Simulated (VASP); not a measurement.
# CdTe (P1) in VASP: notebook, part 2 of 2

VASP 6.6.1.

### Step 3. Single point, PBE

File INCAR:

```
PREC     = Accurate       # precision mode
ENCUT    = 520            # plane-wave cutoff, eV
EDIFF    = 1E-7           # SCF threshold, eV
ISMEAR   = -1             # smearing method
SIGMA    = 0.026          # smearing width, eV
LREAL    = Auto         
LASPH    = T              # aspherical terms in the spheres
NELM     = 60             # most SCF steps
ALGO     = Normal         # electronic algorithm
ISIF     = 2              # what is computed and relaxed
LWAVE    = F              # write WAVECAR
LCHARG   = F              # write CHGCAR
GGA      = PE             # functional
NBANDS   = 86             # bands
```

File KPOINTS:

```
Automatic mesh
0
Gamma
  2 2 2
```

File POSCAR:

```
CdTe
1.0
    0.0000000000      6.5599102315      6.5599102315
    6.5599102315      0.0000000000      6.5599102315
    6.5599102315      6.5599102315      0.0000000000
Cd Te
8 8
Direct
   -0.0079910392      0.0050155412     -0.0037010415
    0.0012086293      0.0034080497      0.5054693407
    0.0026131455      0.5015647904     -0.0030764140
    0.0050256023      0.4998700263      0.4938889993
    0.4952089107     -0.0036575196      0.0059927649
    0.5074089252      0.0015260880      0.4953147048
    0.5008666101      0.5027754777      0.0044357314
    0.4939009660      0.4934189472      0.5058092082
    0.1176355274      0.1140709969      0.1418564381
    0.1330716381      0.1303674852      0.6140536772
    0.1366336533      0.6197414837      0.1160606583
    0.1187098562      0.6337768130      0.6261643613
    0.6170496786      0.1314826681      0.1217996088
    0.6303523759      0.1189784574      0.6219386937
    0.6267458479      0.6344762890      0.1172904008
    0.6358606830      0.6224946464      0.6133218075
```

Potentials or basis: VASP PAW PBE potentials, release 64 (Cd, Te).

Command:

```
$ cat potpaw_PBE.64/Cd/POTCAR potpaw_PBE.64/Te/POTCAR > POTCAR
$ mpirun -np 1 vasp_std > vasp.out
```

It took 10 min on 1 thread of AMD EPYC 9R45 (Zen 5), shared host; peak memory 0.77 GiB.

The run converged. Its results:

- Free energy: -37.7661 eV
- Pressure: 1.4 GPa
- Largest force: 0.806 eV/Å
- Band gap on the k mesh: 0.61 eV

Forces on the atoms (eV/Å):
```
Cd  -0.120  0.143  0.047
Cd   0.099  0.037 -0.100
Cd  -0.141  0.181 -0.280
Cd   0.057 -0.048  0.221
Cd   0.149 -0.421  0.189
Cd  -0.241  0.025 -0.209
Cd  -0.354 -0.140  0.388
Cd  -0.036 -0.066  0.236
Te  -0.277 -0.575  0.492
Te   0.235  0.373 -0.178
Te   0.486 -0.295 -0.030
Te  -0.389  0.114 -0.120
Te  -0.150  0.146  0.104
Te   0.456  0.068 -0.047
Te  -0.098  0.504 -0.418
Te   0.325 -0.047 -0.293
```

Stress tensor (GPa, compression positive):
```
 1.43 -0.17  0.13
-0.17  1.46  0.24
 0.13  0.24  1.41
```

Levels at points of the mesh, in eV from the valence-band top:
| k point | band 69 | band 70 | band 71 | band 72 | band 73 | band 74 | band 75 | band 76 |
| --- | --- | --- | --- | --- | --- | --- | --- | --- |
| (0.00, 0.00, 0.00) | -0.68 | -0.06 | -0.04 | 0.00 | 0.61 | 1.63 | 1.72 | 1.76 |
| (0.50, 0.00, 0.00) | -0.49 | -0.46 | -0.41 | -0.35 | 1.87 | 1.91 | 2.78 | 2.81 |
| (0.00, 0.50, 0.00) | -0.47 | -0.46 | -0.43 | -0.35 | 1.83 | 1.92 | 2.74 | 2.85 |
| (0.00, 0.00, 0.50) | -0.46 | -0.44 | -0.42 | -0.39 | 1.82 | 1.86 | 2.79 | 2.80 |
| (0.50, 0.50, 0.50) | -0.47 | -0.45 | -0.42 | -0.36 | 1.86 | 1.89 | 2.73 | 2.74 |
| (0.50, 0.50, 0.00) | -0.86 | -0.80 | -0.73 | -0.71 | 2.76 | 2.80 | 2.89 | 2.99 |
| (0.00, 0.50, 0.50) | -0.87 | -0.77 | -0.74 | -0.72 | 2.79 | 2.79 | 2.91 | 2.95 |
| (0.50, 0.00, 0.50) | -0.88 | -0.79 | -0.73 | -0.71 | 2.78 | 2.81 | 2.90 | 2.96 |

Caveat: the atoms stand as in a frame of molecular dynamics; spin-orbit coupling is left out, which moves the levels of the heavy elements.

### Step 4. Single point, PBE

File INCAR:

```
SYSTEM = CdTe
ALGO = Normal
EDIFF = 1E-7
ENCUT = 520
GGA = PE
ISIF = 2
ISMEAR = -1
LASPH = .True.
LCHARG = .False.
LREAL = Auto
LWAVE = .False.
NBANDS = 86
NELM = 100
PREC = Accurate
SIGMA = 0.112
```

File KPOINTS:

```
k-points
0
Gamma
  2 2 2
  0 0 0
```

File POSCAR:

```
CdTe
1.0
    0.0000000000      6.5599102315      6.5599102315
    6.5599102315      0.0000000000      6.5599102315
    6.5599102315      6.5599102315      0.0000000000
Cd Te
8 8
Direct
   -0.0113003833     -0.0024723661      0.0014244860
    0.0109450431      0.0089889187      0.4998470077
   -0.0212321503      0.4992351853      0.0049706473
    0.0086469933      0.4816010263      0.5142283021
    0.5041895976     -0.0100814642     -0.0073274631
    0.5223294800     -0.0023751087      0.4862884380
    0.5057526525      0.5073212716     -0.0119945239
    0.4674606651      0.5062828427      0.5156901361
    0.1239952181      0.1344237145      0.1240941524
    0.1197046868      0.1167813237      0.6239164646
    0.1281237807      0.6241290438      0.1068997098
    0.1163272016      0.6181974839      0.6373818928
    0.6357216567      0.1381064631      0.1354803600
    0.6086509356      0.1338694386      0.6240273655
    0.6380021757      0.6253341670      0.1166605903
    0.6371151209      0.6144361520      0.6116094365
```

Command:

```
$ cat potpaw_PBE.64/Cd/POTCAR potpaw_PBE.64/Te/POTCAR > POTCAR
$ mpirun -np 1 vasp_std > vasp.out
```

Wall time 28 min (1 thread of Oxide Virtual Turin-like, shared host); peak memory 0.77 GiB.

The run converged. Its results:

| Item | Value |
| --- | --- |
| Free energy | -36.8995 eV |
| Pressure | 2.2 GPa |
| Largest force | 1.898 eV/Å |
| Band gap on the k mesh | 0.60 eV |

Forces on the atoms (eV/Å):
```
Cd  -0.281  0.602  0.447
Cd  -0.815 -1.118 -1.103
Cd  -0.546  0.997  0.839
Cd  -0.333 -0.585  0.338
Cd   0.602  0.020  0.278
Cd   0.238  0.241 -1.010
Cd   0.140 -0.236  0.062
Cd  -0.638  0.396  0.721
Te  -0.563  0.249 -0.387
Te   0.559  1.351  0.960
Te   0.374  0.529 -0.097
Te   0.449 -0.887  0.106
Te  -0.586 -1.234 -0.362
Te  -0.092  0.610  0.483
Te   1.147 -0.739 -1.320
Te   0.345 -0.195  0.047
```

Stress tensor (GPa, compression positive):
```
 2.35 -0.29 -0.21
-0.29  2.28  0.45
-0.21  0.45  2.08
```

Levels at points of the mesh, in eV from the valence-band top:
| k point | band 69 | band 70 | band 71 | band 72 | band 73 | band 74 | band 75 | band 76 |
| --- | --- | --- | --- | --- | --- | --- | --- | --- |
| (0.00, 0.00, 0.00) | -0.61 | -0.08 | -0.02 | 0.00 | 0.60 | 1.60 | 1.68 | 1.72 |
| (0.50, 0.00, 0.00) | -0.52 | -0.49 | -0.37 | -0.32 | 1.82 | 1.88 | 2.67 | 2.69 |
| (0.00, 0.50, 0.00) | -0.58 | -0.46 | -0.32 | -0.30 | 1.80 | 1.94 | 2.62 | 2.71 |
| (0.00, 0.00, 0.50) | -0.58 | -0.57 | -0.36 | -0.22 | 1.78 | 1.87 | 2.55 | 2.69 |
| (0.50, 0.50, 0.50) | -0.51 | -0.44 | -0.42 | -0.36 | 1.77 | 1.89 | 2.69 | 2.73 |
| (0.50, 0.50, 0.00) | -0.88 | -0.80 | -0.72 | -0.67 | 2.63 | 2.76 | 2.85 | 2.96 |
| (0.00, 0.50, 0.50) | -0.89 | -0.75 | -0.69 | -0.62 | 2.70 | 2.73 | 2.84 | 2.89 |
| (0.50, 0.00, 0.50) | -0.88 | -0.79 | -0.65 | -0.64 | 2.60 | 2.76 | 2.83 | 2.88 |

Caveat: the atoms stand as in a frame of molecular dynamics; spin-orbit coupling is left out, which moves the levels of the heavy elements; forces of over 1 eV/Å act on the atoms, so gaps and moduli don't describe the material at rest.

### Step 5. Single point, PBE

File INCAR:

```
SYSTEM = CdTe
  PREC = Accurate
  ENCUT = 520
  EDIFF = 1E-7
  ISMEAR = -1
  SIGMA = 0.112
  LREAL = Auto
  LASPH = .True.
  NELM = 80
  ALGO = Normal
  ISIF = 2
  LWAVE = .False.
  LCHARG = .False.
  GGA = PE
  NBANDS = 86
```

File KPOINTS:

```
regular mesh
0
Gamma
  2 2 2
  0 0 0
```

File POSCAR:

```
CdTe
1.0
    0.0000000000      6.5599102315      6.5599102315
    6.5599102315      0.0000000000      6.5599102315
    6.5599102315      6.5599102315      0.0000000000
Cd Te
8 8
Direct
   -0.0155397706     -0.0060611348      0.0033482928
    0.0300372251      0.0169942112      0.4917561958
   -0.0173917776      0.4849024434      0.0060527505
    0.0145313726      0.4634428510      0.5247142687
    0.5003329137     -0.0179067999     -0.0085737454
    0.5377204680     -0.0110397852      0.4814235086
    0.5151594124      0.5024124391     -0.0166128036
    0.4531828021      0.5137892717      0.5232926029
    0.1238032948      0.1355353151      0.1279236255
    0.1200832743      0.1099293244      0.6274560710
    0.1199608641      0.6180406983      0.1032345682
    0.1138130666      0.6149600159      0.6378743538
    0.6429346365      0.1540334340      0.1405573350
    0.5909476446      0.1412023133      0.6243804192
    0.6290390195      0.6303361409      0.1191561275
    0.6420286790      0.6064112708      0.6042347167
```

Command:

```
$ cat potpaw_PBE.64/Cd/POTCAR potpaw_PBE.64/Te/POTCAR > POTCAR
$ mpirun -np 1 vasp_std > vasp.out
```

It took 30 min on 1 thread of Oxide Virtual Turin-like, shared host; peak memory 0.77 GiB.

The run converged. Its results:

```
Free energy            : -35.5043 eV
Pressure               : 3.4 GPa
Largest force          : 3.731 eV/Å
Band gap on the k mesh : 0.60 eV
```

Forces on the atoms (eV/Å):
```
Cd  -0.570  0.809  0.324
Cd  -1.886 -2.242 -2.310
Cd   0.208  0.026  0.648
Cd  -0.153 -0.951  0.618
Cd   0.654 -0.368  0.609
Cd   0.142  0.373 -1.386
Cd   0.578 -0.975  0.219
Cd  -1.159  0.690  0.975
Te  -1.109  0.457 -0.712
Te   1.481  2.772  1.602
Te   0.532  0.907  0.411
Te   1.002 -1.445 -0.234
Te  -0.877 -1.074 -0.617
Te   0.107  1.018  0.682
Te   0.471  0.020 -1.053
Te   0.580 -0.017  0.223
```

Stress tensor (GPa, compression positive):
```
3.64 0.03 0.65
0.03 3.63 0.29
0.65 0.29 2.93
```

Levels at points of the mesh, in eV from the valence-band top:
| k point | band 69 | band 70 | band 71 | band 72 | band 73 | band 74 | band 75 | band 76 |
| --- | --- | --- | --- | --- | --- | --- | --- | --- |
| (0.00, 0.00, 0.00) | -0.50 | -0.13 | -0.01 | 0.00 | 0.60 | 1.56 | 1.66 | 1.68 |
| (0.50, 0.00, 0.00) | -0.54 | -0.51 | -0.35 | -0.20 | 1.68 | 1.81 | 2.47 | 2.54 |
| (0.00, 0.50, 0.00) | -0.60 | -0.44 | -0.28 | -0.20 | 1.78 | 1.98 | 2.52 | 2.61 |
| (0.00, 0.00, 0.50) | -0.64 | -0.63 | -0.29 | -0.13 | 1.70 | 1.87 | 2.37 | 2.49 |
| (0.50, 0.50, 0.50) | -0.52 | -0.47 | -0.38 | -0.30 | 1.76 | 1.86 | 2.61 | 2.72 |
| (0.50, 0.50, 0.00) | -0.82 | -0.78 | -0.63 | -0.53 | 2.54 | 2.59 | 2.81 | 2.84 |
| (0.00, 0.50, 0.50) | -0.91 | -0.67 | -0.57 | -0.49 | 2.58 | 2.61 | 2.69 | 2.84 |
| (0.50, 0.00, 0.50) | -0.78 | -0.71 | -0.58 | -0.54 | 2.48 | 2.58 | 2.74 | 2.78 |

Caveat: the cell stands under pressure; the atoms stand as in a frame of molecular dynamics; spin-orbit coupling is left out, which moves the levels of the heavy elements; forces of over 1 eV/Å act on the atoms, so gaps and moduli don't describe the material at rest.

### Step 6. Summary

```tsv
cell	smearing	gap on the mesh (eV)	pressure (GPa)	largest force (eV/Å)
as given, atomic positions A	fermi-dirac 0.112 eV	0.52	2.9	1.60
as given, atomic positions B	fermi-dirac 0.026 eV	0.61	1.4	0.81
as given, atomic positions C	fermi-dirac 0.112 eV	0.60	2.2	1.90
as given, atomic positions D	fermi-dirac 0.112 eV	0.60	3.4	3.73
```

Alike in all rows: task single point; level PBE; potentials or basis VASP PAW PBE potentials, release 64 (Cd, Te); no spin polarisation; k mesh 2 × 2 × 2; cutoff (eV) 520.

Caveats: the atoms stand as in a frame of molecular dynamics; spin-orbit coupling is left out, which moves the levels of the heavy elements; forces of over 1 eV/Å act on the atoms, so gaps and moduli don't describe the material at rest (at least some runs); the cell stands under pressure (at least some runs).

Total energies depend on the potentials used, so only differences within one code and one set of settings carry meaning.
